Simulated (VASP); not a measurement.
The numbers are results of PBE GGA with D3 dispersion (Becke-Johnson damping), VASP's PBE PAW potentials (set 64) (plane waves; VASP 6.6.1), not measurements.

VASP input:

### INCAR
```
! general
SYSTEM  = PtTe2 monolayer
PREC    = Accurate
ENCUT   = 400   ! plane-wave cut-off (eV)
LREAL   = F
LASPH   = T   ! aspherical one-centre terms

! electronic loop
EDIFF   = 1E-6
NELM    = 100
ALGO    = Normal
LMAXMIX = 6   ! l cut-off of mixed one-centre charges

! smearing
ISMEAR  = 0   ! Gaussian
SIGMA   = 0.05   ! width (eV)

! functional
GGA     = PE   ! PBE
IVDW    = 12

! ions
IBRION  = 2   ! conjugate gradients
NSW     = 30   ! most ionic steps
ISIF    = 2
EDIFFG  = -0.02

! output
LWAVE   = F
LCHARG  = F
```

File POSCAR:
```
PtTe2 monolayer
1
    4.1343484022     0.0000000000     0.0000000000
   -2.0671742011     3.5804503616     0.0000000000
    0.0000000000     0.0000000000    19.1682491237
Te Pt
2 1
Direct
  0.6666670000   0.3333330000   0.4266451287
  0.3333330000   0.6666670000   0.5733548713
  0.0000000000   0.0000000000   0.5000000000
```

KPOINTS:
```
Automatic mesh
0
Gamma
18 18 1
0 0 0
```

POTCAR, in this order: Te Pt (PBE.64 set). Program: vasp_std.

What VASP printed:

File OSZICAR:
```
       N       E                     dE             d eps       ncg     rms          rms(c)
DAV:   1     0.140460588485E+03    0.14046E+03   -0.62438E+03  1110   0.862E+02
DAV:   2     0.545940931438E+00   -0.13991E+03   -0.13520E+03  1736   0.160E+02
DAV:   3    -0.135784115481E+02   -0.14124E+02   -0.13932E+02  1411   0.616E+01
DAV:   4    -0.138615097518E+02   -0.28310E+00   -0.28271E+00  1616   0.101E+01
DAV:   5    -0.138659448615E+02   -0.44351E-02   -0.44348E-02  1796   0.119E+00    0.101E+01
DAV:   6    -0.135612949231E+02    0.30465E+00   -0.31421E+00  1173   0.165E+01    0.652E+00
DAV:   7    -0.134250973820E+02    0.13620E+00   -0.96810E-01  1257   0.983E+00    0.289E+00
DAV:   8    -0.133852119100E+02    0.39885E-01   -0.96524E-02  1530   0.283E+00    0.857E-01
DAV:   9    -0.133799873051E+02    0.52246E-02   -0.34564E-02  1523   0.168E+00    0.326E-01
DAV:  10    -0.133799918556E+02   -0.45505E-05   -0.31817E-03  1530   0.433E-01    0.148E-01
DAV:  11    -0.133800116751E+02   -0.19820E-04   -0.86538E-05  1664   0.617E-02    0.107E-01
DAV:  12    -0.133800190892E+02   -0.74141E-05   -0.29519E-05  1404   0.440E-02    0.415E-02
DAV:  13    -0.133800568265E+02   -0.37737E-04   -0.43618E-05  1285   0.347E-02    0.164E-02
DAV:  14    -0.133800983594E+02   -0.41533E-04   -0.58153E-06  1327   0.140E-02    0.120E-02
DAV:  15    -0.133801350781E+02   -0.36719E-04   -0.87387E-06  1348   0.154E-02    0.935E-03
DAV:  16    -0.133801505975E+02   -0.15519E-04   -0.41090E-06  1118   0.105E-02    0.354E-03
DAV:  17    -0.133801557423E+02   -0.51448E-05   -0.12835E-06  1136   0.767E-03    0.153E-03
DAV:  18    -0.133801602741E+02   -0.45318E-05   -0.54326E-07  1115   0.260E-03    0.109E-03
DAV:  19    -0.133801618558E+02   -0.15817E-05   -0.56710E-08  1171   0.125E-03    0.979E-04
DAV:  20    -0.133801654396E+02   -0.35838E-05   -0.11586E-07   947   0.147E-03    0.118E-03
DAV:  21    -0.133801661999E+02   -0.76032E-06   -0.11239E-08  1087   0.393E-04
   1 F= -.14336112E+02 E0= -.14336112E+02  d E =-.143361E+02
       N       E                     dE             d eps       ncg     rms          rms(c)
DAV:   1    -0.134141229683E+02   -0.33958E-01   -0.12645E+00  1110   0.615E+00    0.792E-01
DAV:   2    -0.134177583665E+02   -0.36354E-02   -0.47591E-02  1271   0.118E+00    0.238E-01
DAV:   3    -0.134177796840E+02   -0.21317E-04   -0.92791E-04  1528   0.233E-01    0.123E-01
DAV:   4    -0.134177803876E+02   -0.70366E-06   -0.22195E-04  1425   0.148E-01    0.517E-02
DAV:   5    -0.134177681646E+02    0.12223E-04   -0.82699E-05  1502   0.913E-02    0.242E-02
DAV:   6    -0.134177703565E+02   -0.21919E-05   -0.96646E-06  1558   0.198E-02    0.741E-03
DAV:   7    -0.134177746661E+02   -0.43096E-05   -0.22409E-06  1009   0.132E-02    0.266E-03
DAV:   8    -0.134177826783E+02   -0.80122E-05   -0.84978E-07   996   0.547E-03    0.101E-03
DAV:   9    -0.134177896551E+02   -0.69767E-05   -0.47744E-07  1066   0.268E-03    0.628E-04
DAV:  10    -0.134177974433E+02   -0.77883E-05   -0.10625E-06   997   0.309E-03    0.660E-04
DAV:  11    -0.134178002025E+02   -0.27592E-05   -0.39364E-07  1066   0.169E-03    0.221E-04
DAV:  12    -0.134178007232E+02   -0.52063E-06   -0.46999E-08  1150   0.760E-04
   2 F= -.14379393E+02 E0= -.14379393E+02  d E =-.432808E-01
       N       E                     dE             d eps       ncg     rms          rms(c)
DAV:   1    -0.134256862514E+02   -0.78860E-02   -0.17182E+00  1110   0.719E+00    0.967E-01
DAV:   2    -0.134305963603E+02   -0.49101E-02   -0.64501E-02  1250   0.137E+00    0.306E-01
DAV:   3    -0.134306172127E+02   -0.20852E-04   -0.12150E-03  1515   0.262E-01    0.147E-01
DAV:   4    -0.134306111987E+02    0.60140E-05   -0.27210E-04  1442   0.160E-01    0.538E-02
DAV:   5    -0.134305986723E+02    0.12526E-04   -0.98307E-05  1495   0.995E-02    0.286E-02
DAV:   6    -0.134306013392E+02   -0.26669E-05   -0.11473E-05  1523   0.216E-02    0.877E-03
DAV:   7    -0.134306064173E+02   -0.50781E-05   -0.30345E-06  1047   0.150E-02    0.297E-03
DAV:   8    -0.134306163204E+02   -0.99031E-05   -0.11348E-06   982   0.625E-03    0.126E-03
DAV:   9    -0.134306247319E+02   -0.84114E-05   -0.59909E-07  1101   0.281E-03    0.691E-04
DAV:  10    -0.134306346819E+02   -0.99500E-05   -0.14940E-06  1012   0.350E-03    0.711E-04
DAV:  11    -0.134306382288E+02   -0.35469E-05   -0.56994E-07  1045   0.193E-03    0.275E-04
DAV:  12    -0.134306387905E+02   -0.56175E-06   -0.50191E-08  1178   0.760E-04
   3 F= -.14398579E+02 E0= -.14398579E+02  d E =-.624669E-01
```

### OUTCAR
```
------------------------ aborting loop because EDIFF is reached ----------------------------------------
 Edisp (eV)   -0.96794
  FORCE on cell =-STRESS in cart. coord.  units (eV):
  Direction    XX          YY          ZZ          XY          YZ          ZX
  --------------------------------------------------------------------------------------
  Total      -2.93350    -2.93350    -0.07811    -0.00000     0.00000    -0.00000
  in kB     -16.56416   -16.56415    -0.44102    -0.00000     0.00000    -0.00000
  external pressure =      -11.19 kB  Pullay stress =        0.00 kB
  volume of cell :      283.74
      direct lattice vectors                 reciprocal lattice vectors
     4.134348402  0.000000000  0.000000000     0.241876084  0.139647237  0.000000000
    -2.067174201  3.580450362  0.000000000     0.000000000  0.279294474  0.000000000
     0.000000000  0.000000000 19.168249124     0.000000000  0.000000000  0.052169606
 POSITION                                       TOTAL-FORCE (eV/Angst)
 -----------------------------------------------------------------------------------
      2.06718      1.19348      8.25677         0.000000      0.000000      0.018924
     -0.00000      2.38697     10.91148        -0.000000      0.000000     -0.018924
      0.00000      0.00000      9.58412         0.000000      0.000000      0.000000
 -----------------------------------------------------------------------------------
    total drift:                                0.000000      0.000000      0.000000
  FREE ENERGIE OF THE ION-ELECTRON SYSTEM (eV)
  ---------------------------------------------------
  free  energy   TOTEN  =       -14.3985787058 eV

  energy  without entropy=      -14.3985787058  energy(sigma->0) =      -14.39857871

 reached required accuracy - stopping structural energy minimisation
```
(Selected blocks of OUTCAR.)

**CONTCAR**
```
PtTe2 monolayer
   1.00000000000000
     4.1343484021999997    0.0000000000000000    0.0000000000000000
    -2.0671742010999998    3.5804503616000001    0.0000000000000000
     0.0000000000000000    0.0000000000000000   19.1682491237000008
  Te              Pt
     2     1
Direct
     0.6666669999999968    0.3333330000000032    0.4307526401224134
     0.3333330000000032    0.6666669999999968    0.5692473598775866
     0.0000000000000000    0.0000000000000000    0.5000000000000000
```

File OUTCAR:
```
 val. band max:       -1.5034386428   @ k =   0.1667   0.0556   0.0000

 cond. band min:      -0.8056886810   @ k =   0.2222   0.0000   0.0000


 Fermi energy:        -1.2410297407

 k-point     1 :       0.0000    0.0000    0.0000
  band No.  band energies     occupation
      1     -14.1354      2.00000
      2     -12.0628      2.00000
      3      -6.4776      2.00000
      4      -6.4776      2.00000
      5      -6.1947      2.00000
      6      -4.6342      2.00000
      7      -4.6342      2.00000
      8      -3.1647      2.00000
      9      -1.9683      2.00000
     10      -1.6650      2.00000
     11      -1.6649      2.00000
     12       0.6556      0.00000
     13       0.6556      0.00000
     14       2.2357      0.00000
     15       2.5023      0.00000

 k-point     2 :       0.0556    0.0000    0.0000
  band No.  band energies     occupation
      1     -14.1051      2.00000
      2     -12.0661      2.00000
      3      -6.4794      2.00000
      4      -6.4605      2.00000
      5      -6.1709      2.00000
      6      -4.6600      2.00000
      7      -4.6509      2.00000
      8      -3.2413      2.00000
      9      -1.9178      2.00000
     10      -1.7634      2.00000
     11      -1.6951      2.00000
     12       0.4341      0.00000
     13       0.6135      0.00000
     14       2.3529      0.00000
     15       2.6573      0.00000

 k-point     3 :       0.1111    0.0000    0.0000
  band No.  band energies     occupation
      1     -14.0152      2.00000
      2     -12.0763      2.00000
      3      -6.4809      2.00000
      4      -6.4107      2.00000
      5      -6.1024      2.00000
      6      -4.7458      2.00000
      7      -4.6954      2.00000
      8      -3.4605      2.00000
      9      -2.0107      2.00000
     10      -1.7948      2.00000
     11      -1.7552      2.00000
     12      -0.0457      0.00000
     13       0.5212      0.00000
     14       2.6318      0.00000
     15       2.9027      0.00000
...
```

The cell holds a wide vacuum, so values per volume refer to the whole cell. Unless said otherwise, spin-orbit coupling is left out, though it shifts the bands of the heavy elements here.

The cell is a sheet with vacuum, built from a generated structure.
